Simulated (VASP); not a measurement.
OSZICAR of a VASP run on Ge (diamond):

### OSZICAR
```
...
RMM:   5    -0.475311685045E+02   -0.37634E-02   -0.14789E-02  1967   0.737E-01
RMM:   6    -0.475320155820E+02   -0.84708E-03   -0.20040E-03  1927   0.238E-01
RMM:   7    -0.475320122319E+02    0.33501E-05    0.17676E-04  1943   0.962E-02
RMM:   8    -0.475320685273E+02   -0.56295E-04   -0.73245E-03  1947   0.422E-02
RMM:   9    -0.475320879189E+02   -0.19392E-04   -0.18644E-03  1930   0.182E-02
RMM:  10    -0.475320886577E+02   -0.73875E-06   -0.17257E-03  1863   0.885E-03
RMM:  11    -0.475320923466E+02   -0.36889E-05   -0.65104E-04  1644   0.426E-03
RMM:  12    -0.475320919163E+02    0.43025E-06   -0.22232E-03  1227   0.227E-03
RMM:  13    -0.475320908450E+02    0.10713E-05   -0.11602E-03  1002   0.130E-03
RMM:  14    -0.475320896456E+02    0.11994E-05   -0.45076E-04   933   0.773E-04
RMM:  15    -0.475320897686E+02   -0.12301E-06   -0.77215E-05   855   0.479E-04
RMM:  16    -0.475320898199E+02   -0.51343E-07    0.20141E-05   813   0.311E-04
RMM:  17    -0.475320892901E+02    0.52979E-06   -0.58883E-05   746   0.212E-04
RMM:  18    -0.475320899643E+02   -0.67423E-06   -0.61328E-05   669   0.153E-04
RMM:  19    -0.475320899723E+02   -0.79227E-08   -0.52008E-05   638   0.119E-04
RMM:  20    -0.475320899520E+02    0.20313E-07   -0.28790E-05   619   0.954E-05
RMM:  21    -0.475320899353E+02    0.16649E-07   -0.18187E-05   607   0.801E-05
RMM:  22    -0.475320899465E+02   -0.11167E-07   -0.79074E-06   597   0.698E-05
RMM:  23    -0.475320899399E+02    0.65506E-08   -0.36315E-06   584   0.628E-05
RMM:  24    -0.475320899470E+02   -0.70469E-08   -0.21294E-06   553   0.579E-05
RMM:  25    -0.475320899510E+02   -0.40632E-08   -0.11258E-07   541   0.543E-05
RMM:  26    -0.475320899512E+02   -0.16730E-09   -0.41264E-07   534   0.519E-05
RMM:  27    -0.475320899511E+02    0.51067E-10    0.95549E-08   526   0.501E-05
 Linear response to external field (no local field effect), progress :
  Direction:   1
       N       E                     dE             d eps       ncg     rms          rms(c)
RMM:   1    -0.201333073300E+02   -0.20133E+02   -0.12000E+02  1056   0.382E+01
RMM:   2    -0.885586507917E+03   -0.86545E+03    0.56018E+01  2008   0.215E+00
RMM:   3    -0.891823282399E+03   -0.62368E+01   -0.31500E+00  1876   0.392E-01
RMM:   4    -0.891512886422E+03    0.31040E+00   -0.11424E-02  1896   0.889E-02
RMM:   5    -0.891514061054E+03   -0.11746E-02   -0.21788E-02  1963   0.176E-02
RMM:   6    -0.891511912178E+03    0.21489E-02   -0.27492E-04  1928   0.335E-03
RMM:   7    -0.891511726806E+03    0.18537E-03    0.12682E-03  1940   0.869E-04
RMM:   8    -0.891511908132E+03   -0.18133E-03   -0.12494E-03  1614   0.209E-04
RMM:   9    -0.891511878816E+03    0.29316E-04   -0.87858E-05   857   0.683E-05
RMM:  10    -0.891511879263E+03   -0.44723E-06    0.16480E-07   566   0.456E-05
RMM:  11    -0.891511879263E+03    0.14620E-09    0.10654E-10   499   0.429E-05
 Linear response to external field (no local field effect), progress :
  Direction:   2
       N       E                     dE             d eps       ncg     rms          rms(c)
RMM:   1    -0.201416799367E+02   -0.20142E+02   -0.11958E+02  1056   0.387E+01
RMM:   2    -0.885593959271E+03   -0.86545E+03    0.56513E+01  2002   0.219E+00
RMM:   3    -0.891675371759E+03   -0.60814E+01   -0.10859E+00  1871   0.400E-01
RMM:   4    -0.891569866176E+03    0.10551E+00    0.48065E-03  1897   0.909E-02
RMM:   5    -0.891572698487E+03   -0.28323E-02   -0.22201E-02  1946   0.184E-02
RMM:   6    -0.891570626087E+03    0.20724E-02   -0.14578E-03  1911   0.346E-03
RMM:   7    -0.891570402224E+03    0.22386E-03    0.29709E-04  1909   0.843E-04
RMM:   8    -0.891570478564E+03   -0.76340E-04   -0.62306E-04  1562   0.198E-04
RMM:   9    -0.891570475332E+03    0.32318E-05   -0.12170E-05   813   0.655E-05
RMM:  10    -0.891570474907E+03    0.42465E-06    0.13352E-07   532   0.450E-05
RMM:  11    -0.891570474907E+03    0.30946E-09    0.19057E-09   496   0.424E-05
 Linear response to external field (no local field effect), progress :
  Direction:   3
       N       E                     dE             d eps       ncg     rms          rms(c)
RMM:   1    -0.199026502673E+02   -0.19903E+02   -0.12935E+02  1053   0.270E+01
RMM:   2    -0.883651401081E+03   -0.86375E+03    0.57703E+01  2036   0.161E+00
RMM:   3    -0.889850179268E+03   -0.61988E+01   -0.15655E+00  1893   0.262E-01
RMM:   4    -0.889696457208E+03    0.15372E+00   -0.79752E-04  1895   0.539E-02
RMM:   5    -0.889698560086E+03   -0.21029E-02   -0.21231E-02  1925   0.120E-02
RMM:   6    -0.889696525713E+03    0.20344E-02   -0.87530E-04  1904   0.260E-03
RMM:   7    -0.889696500107E+03    0.25606E-04   -0.77280E-04  1849   0.654E-04
RMM:   8    -0.889696431134E+03    0.68973E-04   -0.42242E-04  1408   0.169E-04
RMM:   9    -0.889696433990E+03   -0.28564E-05   -0.19575E-06   860   0.637E-05
RMM:  10    -0.889696433645E+03    0.34473E-06    0.12254E-06   560   0.445E-05
RMM:  11    -0.889696433761E+03   -0.11583E-06    0.40813E-09   499   0.432E-05
RMM:  12    -0.889696433771E+03   -0.97810E-08   -0.16618E-09   444   0.432E-05
 Linear response to external field, progress :
  Direction:   1
       N       E                     dE             d eps       ncg     rms          rms(c)
RMM:   1    -0.200796879176E+02   -0.20080E+02   -0.12318E+02  2136   0.344E+01
RMM:   2    -0.884942000819E+03   -0.86486E+03    0.56763E+01  4113   0.198E+00    0.286E+01
RMM:   3    -0.869197525841E+03    0.15744E+02   -0.16662E+01  4133   0.317E+01    0.141E+01
RMM:   4    -0.871097022417E+03   -0.18995E+01   -0.13512E+01  3950   0.280E+01    0.214E+00
RMM:   5    -0.872371339568E+03   -0.12743E+01   -0.51534E-01  3254   0.839E+00    0.453E-01
RMM:   6    -0.872644120305E+03   -0.27278E+00   -0.82100E-02  3350   0.277E+00    0.185E-01
RMM:   7    -0.872711883956E+03   -0.67764E-01   -0.18179E-02  3283   0.115E+00    0.133E-02
RMM:   8    -0.872716115895E+03   -0.42319E-02   -0.45177E-03  3630   0.530E-01    0.204E-02
RMM:   9    -0.872716207405E+03   -0.91510E-04   -0.81258E-04  3761   0.170E-01    0.263E-02
RMM:  10    -0.872719249654E+03   -0.30422E-02   -0.41680E-03  3407   0.497E-02    0.224E-02
RMM:  11    -0.872718696833E+03    0.55282E-03   -0.35364E-04  3619   0.167E-02    0.226E-02
 Linear response to external field, progress :
  Direction:   2
       N       E                     dE             d eps       ncg     rms          rms(c)
RMM:   1    -0.200796310813E+02   -0.20080E+02   -0.12318E+02  2136   0.347E+01
RMM:   2    -0.884940385841E+03   -0.86486E+03    0.56767E+01  4112   0.200E+00    0.286E+01
RMM:   3    -0.869200341042E+03    0.15740E+02   -0.16700E+01  4132   0.317E+01    0.141E+01
RMM:   4    -0.871094296736E+03   -0.18940E+01   -0.13498E+01  3949   0.280E+01    0.213E+00
RMM:   5    -0.872371185990E+03   -0.12769E+01   -0.51389E-01  3246   0.841E+00    0.454E-01
RMM:   6    -0.872642585458E+03   -0.27140E+00   -0.82488E-02  3339   0.279E+00    0.186E-01
RMM:   7    -0.872710638066E+03   -0.68053E-01   -0.18205E-02  3280   0.116E+00    0.133E-02
RMM:   8    -0.872714904292E+03   -0.42662E-02   -0.42848E-03  3630   0.534E-01    0.204E-02
RMM:   9    -0.872715023220E+03   -0.11893E-03   -0.23534E-03  3757   0.174E-01    0.265E-02
RMM:  10    -0.872718331469E+03   -0.33082E-02   -0.20867E-03  3448   0.499E-02    0.218E-02
RMM:  11    -0.872717515080E+03    0.81639E-03   -0.29248E-04  3587   0.167E-02    0.223E-02
RMM:  12    -0.872717465645E+03    0.49435E-04    0.15497E-04  3746   0.510E-03    0.226E-02
 Linear response to external field, progress :
  Direction:   3
       N       E                     dE             d eps       ncg     rms          rms(c)
RMM:   1    -0.200183185240E+02   -0.20018E+02   -0.12257E+02  2133   0.347E+01
RMM:   2    -0.884861469998E+03   -0.86484E+03    0.57582E+01  4111   0.197E+00    0.286E+01
RMM:   3    -0.869159850100E+03    0.15702E+02   -0.16268E+01  4128   0.317E+01    0.141E+01
RMM:   4    -0.871093498751E+03   -0.19336E+01   -0.13464E+01  3949   0.280E+01    0.213E+00
RMM:   5    -0.872372991506E+03   -0.12795E+01   -0.50537E-01  3247   0.841E+00    0.454E-01
RMM:   6    -0.872645412476E+03   -0.27242E+00   -0.84437E-02  3336   0.279E+00    0.186E-01
RMM:   7    -0.872713191020E+03   -0.67779E-01   -0.17104E-02  3278   0.116E+00    0.134E-02
RMM:   8    -0.872717482908E+03   -0.42919E-02   -0.36502E-03  3631   0.535E-01    0.203E-02
RMM:   9    -0.872717753909E+03   -0.27100E-03   -0.26819E-03  3753   0.174E-01    0.265E-02
RMM:  10    -0.872720952036E+03   -0.31981E-02   -0.26094E-03  3445   0.499E-02    0.218E-02
RMM:  11    -0.872720176685E+03    0.77535E-03   -0.43587E-04  3578   0.167E-02    0.223E-02
RMM:  12    -0.872720093749E+03    0.82936E-04    0.62324E-04  3741   0.509E-03    0.225E-02
```

Problem. Which electronic solver shows in the log?

Solution. It is the linear-response solver (LEPSILON = .TRUE.), whose iterations are labelled RMM. Here the label does not mean ALGO = Fast or VeryFast: the INCAR had ALGO = Normal, which selects blocked Davidson for the ground-state steps, and those are not in the excerpt.

Problem. Can the final energy be trusted as converged?

Solution. The excerpt cannot show that: its E column belongs to the response to the field and is not the ground-state total energy (-10.3801 eV). The calculation finished, but the last response loop stopped at dE = 0.82936E-04, with rms(c) stalled near 0.225E-02, although the settings were EDIFF = 1E-8, NELM = 100 (LDA (Ceperley-Alder, Perdew-Zunger), plane waves, VASP's LDA PAW potentials (set 64)).

The compound is Ge in the diamond structure. It was relaxed first. The response is not converged in k-points: the Γ-centred 8×8×8 mesh gives too much weight to Γ, where the LDA gap is nearly closed, so the resulting dielectric constant of about 7032 is an artefact.
